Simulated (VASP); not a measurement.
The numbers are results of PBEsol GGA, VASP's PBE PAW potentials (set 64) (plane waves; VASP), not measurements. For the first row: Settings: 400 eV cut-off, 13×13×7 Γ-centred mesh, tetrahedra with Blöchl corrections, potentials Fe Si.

| system | energy (eV/atom) |
|---|---|
| FeSi₂ (space group P4/mmm) | -7.3176 |
| Fe (bcc) | -8.9195 |
| Si (diamond) | -5.7459 |

The references are the elements' solids at the same level; no temperature or zero-point terms are added.

### Question
What is the formation energy per atom of FeSi₂?

### Answer
The references average (1×(-8.9195) + 2×(-5.7459))/3 = -6.8038 eV, so the formation energy is -7.3176 − (-6.8038) = -0.514 eV/atom.
